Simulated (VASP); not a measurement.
All values below come from PBEsol GGA, VASP's PBE PAW potentials (set 64) (plane waves; VASP 6.6.1).

VASP input:

KPOINTS:
```
kpoints
0
G
 6 6 5
```

INCAR:
```
LASPH=.True.   ! aspherical one-centre terms
NELM=100
ISMEAR=0   ! Gaussian
SIGMA=0.01
LREAL=.False.   ! projection in real space or not
LCHARG=.False.
DIPOL=0.123 0.137 0.151
EDIFF=1E-7
LCALCPOL=.True.
ENCUT=520   ! plane-wave cut-off (eV)
GGA=PS
LWAVE=.False.
ISIF=2
ALGO=Normal
PREC=Accurate
SYSTEM=BaZnF4
LMAXMIX=4
```

**POSCAR**
```
BaZnF4
1
    2.1061057914    -7.2463704614     0.0000000000
    2.1061057914     7.2463704614     0.0000000000
    0.0000000000     0.0000000000     5.8307629427
Ba Zn F
2 2 8
Direct
  0.8535530647   0.1464469353   0.9652947929
  0.1464469353   0.8535530647   0.4652947929
  0.4119486636   0.5880513364   0.4987327436
  0.5880513364   0.4119486636   0.9987327436
  0.9233726256   0.0766273744   0.5102244260
  0.0766273744   0.9233726256   0.0102244260
  0.4749611969   0.5250388031   0.8144460988
  0.5250388031   0.4749611969   0.3144460988
  0.6972661090   0.3027338910   0.2067955919
  0.3027338910   0.6972661090   0.7067955919
  0.6715651613   0.3284348387   0.7329863467
  0.3284348387   0.6715651613   0.2329863467
```

POTCAR, in this order: Ba_sv Zn F (PBE.64 set). Program: vasp_std.

Output

### OSZICAR
```
       N       E                     dE             d eps       ncg     rms          rms(c)
DAV:   1     0.127101462684E+04    0.12710E+04   -0.49293E+04  4680   0.187E+03
DAV:   2     0.103068155239E+03   -0.11679E+04   -0.11175E+04  5328   0.498E+02
DAV:   3    -0.571653804852E+02   -0.16023E+03   -0.15847E+03  5020   0.200E+02
DAV:   4    -0.649205736136E+02   -0.77552E+01   -0.77153E+01  5828   0.432E+01
DAV:   5    -0.651327337515E+02   -0.21216E+00   -0.21200E+00  7064   0.677E+00    0.176E+01
DAV:   6    -0.600284776629E+02    0.51043E+01   -0.19720E+01  6324   0.425E+01    0.108E+01
DAV:   7    -0.601957274679E+02   -0.16725E+00   -0.42125E+00  5476   0.102E+01    0.702E+00
DAV:   8    -0.602498705353E+02   -0.54143E-01   -0.16731E+00  6728   0.196E+01    0.235E+00
DAV:   9    -0.601515819424E+02    0.98289E-01   -0.34702E-01  6944   0.142E+01    0.824E-01
DAV:  10    -0.601509740593E+02    0.60788E-03   -0.20536E-01  6768   0.621E+00    0.339E-01
DAV:  11    -0.601529178741E+02   -0.19438E-02   -0.39112E-02  6192   0.163E+00    0.191E-01
DAV:  12    -0.601535002350E+02   -0.58236E-03   -0.70100E-03  6092   0.743E-01    0.799E-02
DAV:  13    -0.601534272474E+02    0.72988E-04   -0.12143E-03  6864   0.735E-01    0.304E-02
DAV:  14    -0.601535106825E+02   -0.83435E-04   -0.28799E-04  6560   0.179E-01    0.472E-02
DAV:  15    -0.601534775700E+02    0.33112E-04   -0.25273E-04  6856   0.167E-01    0.124E-02
DAV:  16    -0.601534789065E+02   -0.13365E-05   -0.41011E-05  5508   0.372E-02    0.975E-03
DAV:  17    -0.601534781636E+02    0.74282E-06   -0.10562E-05  6424   0.239E-02    0.354E-03
DAV:  18    -0.601534783381E+02   -0.17445E-06   -0.89475E-07  5216   0.675E-03    0.385E-03
DAV:  19    -0.601534782144E+02    0.12366E-06   -0.14698E-06  6512   0.155E-02    0.162E-03
DAV:  20    -0.601534781973E+02    0.17148E-07   -0.21409E-07  3364   0.438E-03
   1 F= -.60153478E+02 E0= -.60153478E+02  d E =-.220437E-47
```

**OUTCAR**
```
------------------------ aborting loop because EDIFF is reached ----------------------------------------
  FORCE on cell =-STRESS in cart. coord.  units (eV):
  Direction    XX          YY          ZZ          XY          YZ          ZX
  --------------------------------------------------------------------------------------
  Total       -0.1535439      0.3123593      0.1487681      0.0000000      0.0000000      0.0000000
  in kB       -1.3822514      2.8119586      1.3392578      0.0000000      0.0000000      0.0000000
  external PRESSURE =       0.9229884 kB  Pullay stress =       0.0000000 kB
  volume of cell :      177.97
      direct lattice vectors                 reciprocal lattice vectors
     2.106105791 -7.246370461  0.000000000     0.237404978 -0.069000060  0.000000000
     2.106105791  7.246370461  0.000000000     0.237404978  0.069000060  0.000000000
     0.000000000  0.000000000  5.830762943     0.000000000  0.000000000  0.171504143
 POSITION                                       TOTAL-FORCE (eV/Angst)
 -----------------------------------------------------------------------------------
      2.10611     -5.12395      5.62841         0.000000     -0.055121     -0.068330
      2.10611      5.12395      2.71302         0.000000      0.055121     -0.068330
      2.10611      1.27611      2.90799         0.000000      0.026041      0.051308
      2.10611     -1.27611      5.82337         0.000000     -0.026041      0.051308
      2.10611     -6.13583      2.97500         0.000000      0.038298      0.028749
      2.10611      6.13583      0.05962         0.000000     -0.038298      0.028749
      2.10611      0.36288      4.74884         0.000000      0.196867      0.078094
      2.10611     -0.36288      1.83346         0.000000     -0.196867      0.078094
      2.10611     -2.85893      1.20578         0.000000     -0.122391      0.035532
      2.10611      2.85893      4.12116         0.000000      0.122391      0.035532
      2.10611     -2.48645      4.27387         0.000000     -0.064552     -0.125353
      2.10611      2.48645      1.35849         0.000000      0.064552     -0.125353
 -----------------------------------------------------------------------------------
    total drift:                               -0.000000     -0.000000      0.000323
  FREE ENERGIE OF THE ION-ELECTRON SYSTEM (eV)
  ---------------------------------------------------
  free  energy   TOTEN  =       -60.1534781973 eV

  energy  without entropy=      -60.1534781973  energy(sigma->0) =      -60.15347820

            Ionic dipole moment: p[ion]=(    25.27327   -10.14492    -6.54319 ) |e| Angst

 Total electronic dipole moment: p[elc]=(    -0.00000     0.00000    -3.87225 ) |e| Angst
```
(Selected blocks of OUTCAR.)

The structure comes from a computed database's BaZnF4 entry (Cmc2_1); how it stands against other phases isn't given here. It was relaxed first.
